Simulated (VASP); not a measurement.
```yaml
crystal:
  lattice:
    - [1.51205, -2.57482, 0.00000]
    - [1.51205, 2.57482, 0.00000]
    - [0.00000, 0.00000, 5.72002]
  atoms:
    - { symbol: Cd, position: [0.33333, 0.66667, 0.25000] }
    - { symbol: Cd, position: [0.67644, 0.34311, 0.75000] }
```

All values below come from PBE GGA, VASP's PBE PAW potentials (set 64) (plane waves; VASP 6.6.1). Run with 400 eV cut-off, 13×13×6 Γ-centred mesh, first-order Methfessel-Paxton smearing of 0.10 eV, potentials Cd.

Q: Predict the energy per atom (σ→0), band gap (on the k-mesh) with the smallest direct gap where there is one.

A: 
The band gap (on the k-mesh) is none (metal, semimetal or under 0.01 eV). The energy per atom (σ→0) is -0.745 eV/atom.

Only differences to runs with the same potentials and settings are physical.

The compound is Cd in the hcp structure. The cell was not relaxed at this level, atoms are displaced from their ideal sites.
